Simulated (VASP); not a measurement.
# HF in VASP: notebook, part 2 of 2

VASP 6.6.1. The steps go on from the part before.

## Step 3: Single point, PBE+D3(BJ)

The input, INCAR:

```
SYSTEM = HF
  PREC = Accurate
  ENCUT = 520
  EDIFF = 1E-6
  ISMEAR = -1
  SIGMA = 0.02
  LREAL = Auto
  LASPH = .TRUE.
  NELM = 100
  ALGO = Normal
  ISIF = 2
  LWAVE = .FALSE.
  LCHARG = .FALSE.
  GGA = PE
  IVDW = 12
  NBANDS = 56
```

The input, KPOINTS:

```
Automatic mesh
0
G
  1 1 1
  0 0 0
```

The input, POSCAR:

```
HF
1.0
    6.4792240000      0.0000000000      0.0000000000
    0.0000000000      6.4792240000      0.0000000000
    0.0000000000      0.0000000000      6.4792240000
F H
10 10
Direct
    0.3792275124      0.6835386460      0.7425580594
    0.7140978611      0.4245724488      0.6944658805
    0.8311334814      0.6650179096     -0.0405912807
    0.3928865556      0.0910448535      0.4591290562
    0.4079192200      0.3473872797      1.1547679167
    0.4652408992      0.7622209079      1.1748011799
    0.0897484020      0.1949616189      0.9325653813
    0.6686757550      0.8671100119      0.5484144398
    0.7579611386      0.1225609734      0.1406341253
    0.9792839389      1.0194122012      0.6456791739
    0.4912007981      0.6020319717      0.6849740031
    0.7622054740      0.4873886132      0.8109150108
    0.7303035055      0.6844338149      0.0773703765
    0.3743966870      0.1747122804      0.3346234055
    0.3092962984      0.2930597862      1.0502029255
    0.3759400817      0.7170303110      1.0633526484
    0.0532934191      0.1127604170      0.7987530606
    0.5642188015      0.9629085211      0.4853358982
    0.8940113816      0.1550648658      0.1009843154
    0.8392517376      0.9474128383      0.6181913143
```

Potentials or basis: VASP PAW PBE potentials, release 64 (F, H).

On the command line:

```
> cat potpaw_PBE.64/F/POTCAR potpaw_PBE.64/H/POTCAR > POTCAR
> mpirun -np 1 vasp_gam > vasp.out
```

It took 14 s on 1 thread of AMD EPYC 9R45 (Zen 5), shared host; peak memory 0.26 GiB.

Results (log left out):

```yaml
Free_energy: -82.1987 eV
Pressure: -0.6 GPa
Largest_force: 3.154 eV/Å
Band_gap_on_the_k_mesh: 6.62 eV
Dispersion_energy_per_atom: -0.024 eV
```

Forces on the atoms (eV/Å):
```
F    0.282 -0.687  0.016
F   -1.381 -1.355 -2.490
F   -1.281  0.298  2.132
F   -0.340  0.344 -0.359
F   -1.379 -0.862 -0.848
F   -0.385 -0.338 -0.922
F    0.624  0.236  0.421
F    0.138 -0.144 -0.289
F   -0.466 -0.215  0.411
F    0.097 -0.414 -0.563
H   -0.491  0.342  0.376
H    1.130  1.309  2.187
H    1.103  0.005 -1.673
H    0.571  0.067  0.248
H    0.575  0.394  0.601
H    0.756  0.311  0.551
H   -0.287  0.171  0.403
H    0.003  0.020  0.262
H    0.510  0.087 -0.457
H    0.223  0.431 -0.007
```

Stress tensor (GPa, compression positive):
```
-1.17  0.56  0.53
 0.56  0.13  0.44
 0.53  0.44 -0.73
```

Levels at points of the mesh, in eV from the valence-band top:
```
           k point  band 37  band 38  band 39  band 40  band 41  band 42  band 43  band 44
(0.00, 0.00, 0.00)    -0.43    -0.25    -0.05     0.00     6.62     9.44     9.96    10.27
```

Caveat: the k points lie up to 0.97 Å⁻¹ apart.

## Step 4: Molecular dynamics, PBE+D3(BJ)

The input, INCAR:

```
PREC = Accurate
ENCUT = 520
EDIFF = 1E-5
ISMEAR = -1
SIGMA = 0.02
LREAL = Auto
LASPH = True
NELM = 100
ALGO = Normal
ISIF = 2
LWAVE = False
LCHARG = True
GGA = PE
IVDW = 12
NBANDS = 56
IBRION = 0
NSW = 40
POTIM = 0.75
TEBEG = 400.0
TEEND = 400.0
ISYM = 0
NELMIN = 4
RANDOM_SEED = 931103 0 0
MDALGO = 3
LANGEVIN_GAMMA = 20 20
```

The input, KPOINTS:

```
regular mesh
0
Gamma
  1 1 1
```

The input, POSCAR:

```
HF
1.0
    6.4792240000      0.0000000000      0.0000000000
    0.0000000000      6.4792240000      0.0000000000
    0.0000000000      0.0000000000      6.4792240000
F H
10 10
Direct
    0.3523776700      0.5772256200      0.7245031400
    0.6792914800      0.3753516400      0.7236158100
    0.8247317000      0.6120801300     -0.0149708000
    0.4030431700      0.1472783800      0.4472240400
    0.3724058500      0.3041561100      1.1004530000
    0.4940807900      0.7991380300      1.0009340200
    0.0796221000      0.1074375600      0.9406164600
    0.6474968700      0.8895832000      0.5655267300
    0.7977726700      0.1353549600      0.2260511900
    1.0087027400      0.9558547600      0.6185469600
    0.4719978000      0.4869914400      0.7043068300
    0.7524245800      0.4575278600      0.8273970400
    0.6997870200      0.6947931700      0.0091436400
    0.4056754800      0.2040044900      0.3068778400
    0.2673221800      0.2298253400      1.0247901100
    0.4232928600      0.7223627200      0.8901467200
    0.0494199100      0.0433322900      0.7990275500
    0.5588428100      0.9979665500      0.5040736700
    0.8959291200      0.1200107600      0.1185175000
    0.8584289900      0.9375529000      0.5877792500
```

On the command line:

```
> cat potpaw_PBE.64/F/POTCAR potpaw_PBE.64/H/POTCAR > POTCAR
> mpirun -np 1 vasp_gam > vasp.out
```

It took 4.6 min on 1 thread of AMD EPYC 9R45 (Zen 5), shared host; peak memory 0.3 GiB.

The run converged. Its results:

| Property | Result |
| --- | --- |
| Dispersion energy per atom | -0.023 eV |

The path:
```tsv
step	potential energy change (eV)	largest force (eV/Å)	pressure (GPa)	volume (Å³)	temperature (K)
1	0.0000	0.2779	-0.04	272.00	404
2	0.0510	1.0054	0.13	272.00	383
3	0.1730	1.7765	0.37	272.00	319
4	0.2815	2.4854	0.40	272.00	283
5	0.3098	2.4373	0.18	272.00	306
6	0.2775	1.6388	-0.29	272.00	349
7	0.2505	1.4528	-0.87	272.00	369
8	0.2843	1.5018	-1.28	272.00	367
9	0.3681	1.5255	-1.58	272.00	346
10	0.4664	1.5323	-1.72	272.00	317
11	0.5489	1.5047	-1.85	272.00	289
12	0.5894	1.5238	-1.91	272.00	272
13	0.6093	1.5200	-2.02	272.00	256
14	0.6014	1.4698	-2.04	272.00	254
15	0.5705	1.3410	-1.89	272.00	279
16	0.5333	1.4826	-1.53	272.00	317
17	0.5170	1.5967	-0.89	272.00	343
18	0.5570	2.4171	0.01	272.00	340
19	0.6243	3.4342	0.96	272.00	313
20	0.6251	3.5917	1.63	272.00	311
21	0.5792	2.8685	2.12	272.00	312
22	0.5362	1.9850	2.31	272.00	313
23	0.5446	3.1519	2.28	272.00	316
24	0.5804	3.8652	1.94	272.00	303
25	0.5792	3.4368	1.29	272.00	307
26	0.5443	2.3400	0.43	272.00	322
27	0.5254	1.9695	-0.38	272.00	321
28	0.5228	1.8265	-1.05	272.00	320
29	0.5290	1.6847	-1.54	272.00	309
30	0.5402	1.5553	-1.78	272.00	296
31	0.5665	1.7044	-1.83	272.00	284
32	0.5952	1.7408	-1.71	272.00	265
33	0.5996	1.6756	-1.51	272.00	261
34	0.5758	1.5596	-1.27	272.00	270
35	0.5557	1.5417	-0.96	272.00	280
36	0.5106	1.6871	-0.74	272.00	326
37	0.4805	1.7123	-0.55	272.00	352
38	0.4740	1.4781	-0.49	272.00	360
39	0.4931	1.4042	-0.45	272.00	372
40	0.5414	1.9725	-0.46	272.00	377
```

Caveat: the k points lie up to 0.97 Å⁻¹ apart.

## Step 5: Molecular dynamics, PBE+D3(BJ)

The input, INCAR:

```
SYSTEM = HF
PREC = Accurate
ENCUT = 520
EDIFF = 1E-5
ISMEAR = -1
SIGMA = 0.02
LREAL = Auto
LASPH = .TRUE.
NELM = 60
ALGO = Normal
ISIF = 2
LWAVE = .FALSE.
LCHARG = .FALSE.
GGA = PE
IVDW = 12
NBANDS = 56
IBRION = 0
NSW = 40
POTIM = 0.5
TEBEG = 400.0
TEEND = 400.0
ISYM = 0
NELMIN = 4
RANDOM_SEED = 17020 0 0
MDALGO = 3
LANGEVIN_GAMMA = 5 5
```

The input, KPOINTS:

```
Automatic mesh
0
G
  1 1 1
  0 0 0
```

The input, POSCAR:

```
HF
1.0
    6.4792240000      0.0000000000      0.0000000000
    0.0000000000      6.4792240000      0.0000000000
    0.0000000000      0.0000000000      6.4792240000
F H
10 10
Direct
    0.2583314800      0.5949845400      0.8181033800
    0.6010736500      0.4757908600      0.7297088100
    0.8303587100      0.7171215800     -0.0961486400
    0.4784027500      0.1834987300      0.4035425300
    0.4121658300      0.2272967000      1.0282011800
    0.4947239500      0.8259013400      1.0242947500
    0.0604248600      0.1868519900      0.8568898500
    0.6935391500      0.9073928200      0.5408919000
    0.9403374600      0.0231985000      0.1698741400
    1.1005215100      0.9552171200      0.6020806400
    0.3947480300      0.5568861800      0.7465761100
    0.7019982500      0.5582913700      0.7943347100
    0.7210239400      0.7789988900     -0.0158441600
    0.4370092600      0.1910275400      0.2552155700
    0.2789144100      0.1862836800      0.9740697800
    0.3882160300      0.7327850800      0.9498652300
    0.1022895500      0.1131599600      0.7214760900
    0.5906041100      1.0092397200      0.4921075800
    0.9663011800      0.0721169700      0.0277838300
    0.9507022200      0.9426068600      0.5875975700
```

On the command line:

```
> cat potpaw_PBE.64/F/POTCAR potpaw_PBE.64/H/POTCAR > POTCAR
> mpirun -np 1 vasp_gam > vasp.out
```

Run time: 4.1 min. Hardware: 1 thread of AMD EPYC 9R45 (Zen 5), shared host; peak memory 0.3 GiB.

It converged, with:

```yaml
Dispersion_energy_per_atom: -0.024 eV
```

The path:
| step | potential energy change (eV) | largest force (eV/Å) | pressure (GPa) | volume (Å³) | temperature (K) |
| --- | --- | --- | --- | --- | --- |
| 1 | 0.0000 | 2.0696 | 0.25 | 272.00 | 386 |
| 2 | 0.0531 | 2.4461 | -0.04 | 272.00 | 356 |
| 3 | 0.0912 | 2.4612 | -0.26 | 272.00 | 330 |
| 4 | 0.1096 | 2.3161 | -0.45 | 272.00 | 314 |
| 5 | 0.1106 | 2.3164 | -0.57 | 272.00 | 313 |
| 6 | 0.1081 | 2.3371 | -0.62 | 272.00 | 325 |
| 7 | 0.1067 | 2.4431 | -0.54 | 272.00 | 330 |
| 8 | 0.1144 | 2.4988 | -0.35 | 272.00 | 327 |
| 9 | 0.1355 | 2.4688 | -0.05 | 272.00 | 321 |
| 10 | 0.1646 | 2.3663 | 0.32 | 272.00 | 309 |
| 11 | 0.1962 | 2.1857 | 0.73 | 272.00 | 299 |
| 12 | 0.2254 | 2.5040 | 1.13 | 272.00 | 295 |
| 13 | 0.2334 | 3.2517 | 1.46 | 272.00 | 297 |
| 14 | 0.2159 | 3.5930 | 1.66 | 272.00 | 312 |
| 15 | 0.1781 | 3.3839 | 1.77 | 272.00 | 339 |
| 16 | 0.1364 | 2.6803 | 1.79 | 272.00 | 360 |
| 17 | 0.1140 | 1.7612 | 1.71 | 272.00 | 369 |
| 18 | 0.1268 | 2.2000 | 1.59 | 272.00 | 365 |
| 19 | 0.1675 | 2.3656 | 1.44 | 272.00 | 350 |
| 20 | 0.2219 | 2.7056 | 1.26 | 272.00 | 327 |
| 21 | 0.2674 | 3.5787 | 1.01 | 272.00 | 308 |
| 22 | 0.2790 | 3.9589 | 0.70 | 272.00 | 303 |
| 23 | 0.2481 | 3.6979 | 0.34 | 272.00 | 313 |
| 24 | 0.1943 | 2.9649 | 0.01 | 272.00 | 332 |
| 25 | 0.1387 | 2.0197 | -0.24 | 272.00 | 348 |
| 26 | 0.0969 | 1.9323 | -0.38 | 272.00 | 356 |
| 27 | 0.0763 | 2.2118 | -0.44 | 272.00 | 362 |
| 28 | 0.0794 | 2.3783 | -0.41 | 272.00 | 360 |
| 29 | 0.1012 | 2.4476 | -0.28 | 272.00 | 351 |
| 30 | 0.1344 | 2.9171 | -0.06 | 272.00 | 338 |
| 31 | 0.1615 | 3.5971 | 0.16 | 272.00 | 329 |
| 32 | 0.1645 | 3.7694 | 0.34 | 272.00 | 329 |
| 33 | 0.1395 | 3.3560 | 0.46 | 272.00 | 338 |
| 34 | 0.0986 | 2.5067 | 0.53 | 272.00 | 353 |
| 35 | 0.0610 | 2.2041 | 0.58 | 272.00 | 362 |
| 36 | 0.0442 | 2.0586 | 0.60 | 272.00 | 359 |
| 37 | 0.0384 | 2.0956 | 0.62 | 272.00 | 354 |
| 38 | 0.0416 | 2.5410 | 0.58 | 272.00 | 354 |
| 39 | 0.0449 | 2.6495 | 0.56 | 272.00 | 358 |
| 40 | 0.0447 | 2.2680 | 0.51 | 272.00 | 356 |

Caveat: the k points lie up to 0.97 Å⁻¹ apart.
